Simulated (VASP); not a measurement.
# LaGaS3 (perovskite type (invented)) (Pm-3m) in VASP: a series of runs, part 2 of 2

VASP 6.6.1. The steps go on from the part before.

**3. Relaxation of cell and atoms, PBE**

This run uses another cell than the first one, of 23.82 Å³/atom, 1.115 times its volume.

Contents of INCAR:

```
SYSTEM = LaGaS3
ALGO = Normal
EDIFF = 1E-6
EDIFFG = -0.005
ENCUT = 600
GGA = PE
IBRION = 2
ISIF = 3
ISMEAR = 0
LASPH = .True.
LCHARG = .False.
LREAL = .False.
LWAVE = .False.
NELM = 60
NSW = 100
PREC = Accurate
SIGMA = 0.1
```

Contents of KPOINTS:

```
k-points
0
Gamma
  8 8 8
  0 0 0
```

Contents of POSCAR:

```
LaGaS3
1.0
    4.9200000000      0.0000000000      0.0000000000
    0.0000000000      4.9200000000      0.0000000000
    0.0000000000      0.0000000000      4.9200000000
La Ga S
1 1 3
Direct
    0.0000000000      0.0000000000      0.0000000000
    0.5000000000      0.5000000000      0.5000000000
    0.5000000000      0.5000000000      0.0000000000
    0.5000000000      0.0000000000      0.5000000000
    0.0000000000      0.5000000000      0.5000000000
```

Potentials or basis: VASP PAW PBE potentials, release 64 (La, Ga_d, S).

Run with:

```sh
cat potpaw_PBE.64/La/POTCAR potpaw_PBE.64/Ga_d/POTCAR potpaw_PBE.64/S/POTCAR > POTCAR
mpirun -np 1 vasp_std > vasp.out
```

OUTCAR:

```text
SYSTEM = LaGaS3
   EDIFF = 1E-6
   EDIFFG = -0.005
   ENCUT = 600
   GGA = PE
   IBRION = 2
   ISIF = 3
   ISMEAR = 0
   LASPH = .True.
   LREAL = .False.
   NELM = 60
   NSW = 100
   PREC = Accurate

 ion  position               nearest neighbor table
   1  0.000  0.000  0.000-
   2  0.500  0.500  0.500-   3 2.46   4 2.46   5 2.46   3 2.46   4 2.46   5 2.46
   3  0.500  0.500  0.000-   2 2.46   2 2.46
   4  0.500  0.000  0.500-   2 2.46   2 2.46
   5  0.000  0.500  0.500-   2 2.46   2 2.46

  LATTYP: Found a simple cubic cell.
 ALAT       =     4.9200000000

  Lattice vectors:

 A1 = (   4.9200000000,   0.0000000000,   0.0000000000)
 A2 = (   0.0000000000,   4.9200000000,   0.0000000000)
 A3 = (   0.0000000000,   0.0000000000,   4.9200000000)

Analysis of symmetry for initial positions (statically):
=====================================================================
 Subroutine PRICEL returns:
 Original cell was already a primitive cell.

 Routine SETGRP: Setting up the symmetry group for a
 simple cubic supercell.

 Subroutine GETGRP returns: Found 48 space group operations
 (whereof 48 operations were pure point group operations)
 out of a pool of 48 trial point group operations.

The static configuration has the point symmetry O_h .

Analysis of symmetry for dynamics (positions and initial velocities):
=====================================================================
 Subroutine PRICEL returns:
 Original cell was already a primitive cell.

 Routine SETGRP: Setting up the symmetry group for a
 simple cubic supercell.

 Subroutine GETGRP returns: Found 48 space group operations
 (whereof 48 operations were pure point group operations)
 out of a pool of 48 trial point group operations.

The dynamic configuration has the point symmetry O_h .

 Subroutine INISYM returns: Found 48 space group operations
 (whereof 48 operations are pure point group operations),
 and found     1 'primitive' translations

----------------------------------------------------------------------------------------

                                     Primitive cell

  volume of cell :     119.0955

  direct lattice vectors                    reciprocal lattice vectors
     4.920000000  0.000000000  0.000000000     0.203252033  0.000000000  0.000000000
     0.000000000  4.920000000  0.000000000     0.000000000  0.203252033  0.000000000
     0.000000000  0.000000000  4.920000000     0.000000000  0.000000000  0.203252033

  length of vectors
     4.920000000  4.920000000  4.920000000     0.203252033  0.203252033  0.203252033

  position of ions in fractional coordinates (direct lattice)
     0.000000000  0.000000000  0.000000000
     0.500000000  0.500000000  0.500000000
     0.500000000  0.500000000  0.000000000
     0.500000000  0.000000000  0.500000000
     0.000000000  0.500000000  0.500000000

  ion indices of the primitive-cell ions
   primitive index   ion index
                 1           1
                 2           2
                 3           3
                 4           4
                 5           5

----------------------------------------------------------------------------------------

 KPOINTS: k-points

Automatic generation of k-mesh.
 Grid dimensions read from file:
 generate k-points for:    8    8    8

 Generating k-lattice:

  Cartesian coordinates                     Fractional coordinates (reciprocal lattice)
     0.025406504  0.000000000  0.000000000     0.125000000  0.000000000  0.000000000
     0.000000000  0.025406504  0.000000000     0.000000000  0.125000000  0.000000000
     0.000000000  0.000000000  0.025406504     0.000000000  0.000000000  0.125000000

  Length of vectors
     0.025406504  0.025406504  0.025406504

  Shift w.r.t. Gamma in fractional coordinates (k-lattice)
     0.000000000  0.000000000  0.000000000

 Subroutine IBZKPT returns following result:
 ===========================================

 Found     35 irreducible k-points:

 Following reciprocal coordinates:
            Coordinates               Weight
  0.000000  0.000000  0.000000      1.000000
  0.125000  0.000000  0.000000      6.000000
  0.250000  0.000000  0.000000      6.000000
  0.375000  0.000000  0.000000      6.000000
  0.500000  0.000000  0.000000      3.000000
  0.125000  0.125000  0.000000     12.000000
[... 16 lines left out ...]
  0.375000  0.375000  0.125000     24.000000
  0.500000  0.375000  0.125000     24.000000
 [... further k-points ...]
   k-points           NKPTS =     35   k-points in BZ     NKDIM =     35   number of bands    NBANDS=     25
   number of dos      NEDOS =    301   number of ions     NIONS =      5
   total plane-waves  NPLWV =  64000
   dimension x,y,z NGX =    40 NGY =   40 NGZ =   40
   dimension x,y,z NGXF=    80 NGYF=   80 NGZF=   80
   ions per type =               1   1   3
   NGX,Y,Z   is equivalent  to a cutoff of  13.52, 13.52, 13.52 a.u.
   NGXF,Y,Z  is equivalent  to a cutoff of  27.03, 27.03, 27.03 a.u.
 SYSTEM =  LaGaS3
   PREC   = accura    normal or accurate (medium, high low for compatibility)
   ISTART =      0    job   : 0-new  1-cont  2-samecut
   ICHARG =      2    charge: 1-file 2-atom 10-const
   ISPIN  =      1    spin polarized calculation?
   LNONCOLLINEAR =      F non collinear calculations
   LSORBIT =      F    spin-orbit coupling
   LASPH  =      T    aspherical Exc in radial PAW
   ENCUT  =  600.0 eV  44.10 Ry    6.64 a.u.   9.83  9.83  9.83*2*pi/ulx,y,z
   NELM   =     60;   NELMIN=  2; NELMDL= -5     # of ELM steps
   EDIFF  = 0.1E-05   stopping-criterion for ELM
   LREAL  =      F    real-space projection
   EDIFFG = -.5E-02   stopping-criterion for IOM
   NSW    =    100    number of steps for IOM
   IBRION =      2    ionic relax: 0-MD 1-quasi-New 2-CG
   NFREE  =      1    steps in history (QN), initial steepest desc. (CG)
   ISIF   =      3    stress and relaxation
   ISYM   =      2    0-nonsym 1-usesym 2-fastsym
   POTIM  = 0.5000    time-step for ionic-motion
   TEBEG  =    0.0;   TEEND  =   0.0 temperature during run
   PSTRESS=    0.0 pullay stress
   NELECT =      42.0000    total number of electrons
   NUPDOWN=      -1.0000    fix difference up-down
   EMIN   =  10.00;   EMAX   =-10.00  energy-range for DOS
   EFERMI =   0.00;   METHOD = LEGACY
   ISMEAR =     0;   SIGMA  =   0.10  broadening in eV -4-tet -1-fermi 0-gaus
   EFERMI_NEDOS =   21; number of points for ismear=-14 and -15
   IALGO  =     38    algorithm
   IMIX   =      4    mixing-type and parameters
     AMIX     =   0.40;   BMIX     =  1.00
     AMIX_MAG =   1.60;   BMIX_MAG =  1.00
  volume/ion in A,a.u.               =      23.82       160.74
  Fermi-wavevector in a.u.,A,eV,Ry     =   1.156626  2.185706 18.201642  1.337783
  Thomas-Fermi vector in A             =   2.293244
   LORBIT       =      0    0 simple, 1 ext, 2 COOP (PROOUT), +10 PAW based schemes
   GGA     = PE    functional components
   LHFCALC =     F    Hartree Fock is set to
   AEXX    =    0.0000 exact exchange contribution
   IVDW    =     0    specifies the selected vdW correction
   LEPSILON=     F    determine dielectric tensor
   LRPA    =     F    only Hartree local field effects (RPA)
 conjugate gradient relaxation of ions
 non-spin polarized calculation
 Gauss-broadening in eV      SIGMA  =   0.10
  energy-cutoff  :      600.00
  volume of cell :      119.10
 maximum number of plane-waves:      4012
 NGX is ok and might be reduce to    40
   NGX = 19   NGY = 19   NGZ = 19

--------------------------------------- Ionic step        1  -------------------------------------------

 number of electron      41.9999985 magnetization

 Free energy of the ion-electron system (eV)
  ---------------------------------------------------
  ext. energy  EPLUGINS =         0.00000000
  ---------------------------------------------------
  free energy    TOTEN  =       -25.23766704 eV

  energy without entropy =      -25.23228583  energy(sigma->0) =      -25.23497644

 E-fermi :   5.1433     XC(G=0):  -9.6676

 val. band max:        5.1125874866   @ k =   0.5000   0.3750   0.3750
 cond. band min:       5.1685011030   @ k =   0.5000   0.5000   0.0000
 fundamental gap:      0.0559136164
 Fermi energy:         5.1432707568

 k-point     1 :       0.0000    0.0000    0.0000
  band No.  band energies     occupation
      1     -28.2337      2.00000
      2     -11.7455      2.00000
      3     -11.7455      2.00000
      4     -11.7455      2.00000
      5      -9.5608      2.00000
      6      -9.5608      2.00000
[... 738 lines left out ...]
  energy  without entropy=      -25.4739042771  energy(sigma->0) =      -25.47594406

--------------------------------------- Ionic step        3  -------------------------------------------

 number of electron      41.9999998 magnetization

 Free energy of the ion-electron system (eV)
  ---------------------------------------------------
  ext. energy  EPLUGINS =         0.00000000
  ---------------------------------------------------
  free energy    TOTEN  =       -25.52029965 eV

  energy without entropy =      -25.51594625  energy(sigma->0) =      -25.51812295

 E-fermi :   6.2656     XC(G=0): -10.1619

 val. band max:        6.2344781779   @ k =   0.5000   0.3750   0.3750
 cond. band min:       6.2991754414   @ k =   0.5000   0.5000   0.0000
 fundamental gap:      0.0646972635
 Fermi energy:         6.2656300401

 k-point     1 :       0.0000    0.0000    0.0000
  band No.  band energies     occupation
      1     -26.7684      2.00000
      2     -10.3226      2.00000
      3     -10.3226      2.00000
      4     -10.3226      2.00000
      5      -8.5858      2.00000
      6      -8.5858      2.00000
[... 695 lines left out ...]
  FREE ENERGIE OF THE ION-ELECTRON SYSTEM (eV)
  ---------------------------------------------------
  free  energy   TOTEN  =       -25.5202996469 eV

  energy  without entropy=      -25.5159462539  energy(sigma->0) =      -25.51812295

 reached required accuracy - stopping structural energy minimisation
```

CONTCAR:

```text
LaGaS3
   1.00000000000000
     4.7452317152484573   -0.0000000000000000   -0.0000000000000000
    -0.0000000000000000    4.7452317152484573   -0.0000000000000000
     0.0000000000000000    0.0000000000000000    4.7452317152484573
  La              Ga              S
     1     1     3
Direct
     0.0000000000000000    0.0000000000000000    0.0000000000000000
     0.5000000000000000    0.5000000000000000    0.5000000000000000
     0.5000000000000000    0.5000000000000000    0.0000000000000000
     0.5000000000000000    0.0000000000000000    0.5000000000000000
     0.0000000000000000    0.5000000000000000    0.5000000000000000

  0.00000000E+00  0.00000000E+00  0.00000000E+00
  0.00000000E+00  0.00000000E+00  0.00000000E+00
  0.00000000E+00  0.00000000E+00  0.00000000E+00
  0.00000000E+00  0.00000000E+00  0.00000000E+00
  0.00000000E+00  0.00000000E+00  0.00000000E+00
```

Run time: 2.9 min. Hardware: 1 thread of Intel Xeon 6975P-C (Granite Rapids), shared host; peak memory 0.36 GiB.

Results:

```
Free energy                            : -25.5203 eV
Relaxed volume                         : 21.37 Å³/atom
Relaxed cell                           : a = 4.745 Å, b = 4.745 Å, c = 4.745 Å, α = 90.00°, β = 90.00°, γ = 90.00°
Space group after relaxing (to 0.05 Å) : Pm-3m (No. 221)
Energy gained by relaxing              : 56.5 meV/atom
Ionic steps                            : 3
Pressure after relaxing                : 0.0 GPa
Band gap on the k mesh                 : zero (band 21 reaches 6.39 eV, above the bottom of band 22 at 5.82 eV)
```

Step by step:
| step | energy change (eV) | largest force (eV/Å) | pressure (GPa) | volume (Å³) |
| --- | --- | --- | --- | --- |
| 1 | 0.0000 | 0.0000 | -6.72 | 119.10 |
| 2 | -0.2403 | 0.0000 | 3.42 | 102.70 |
| 3 | -0.2826 | 0.0000 | 0.00 | 106.85 |

Final structure:
```
La Ga S
1.0
     4.74523    0.00000    0.00000
     0.00000    4.74523    0.00000
     0.00000    0.00000    4.74523
La Ga S
1 1 3
Direct
  0.00000 0.00000 0.00000
  0.50000 0.50000 0.50000
  0.50000 0.50000 0.00000
  0.50000 0.00000 0.50000
  0.00000 0.50000 0.50000
```

Caveat: spin-orbit coupling is left out, which moves the levels of the heavy elements.
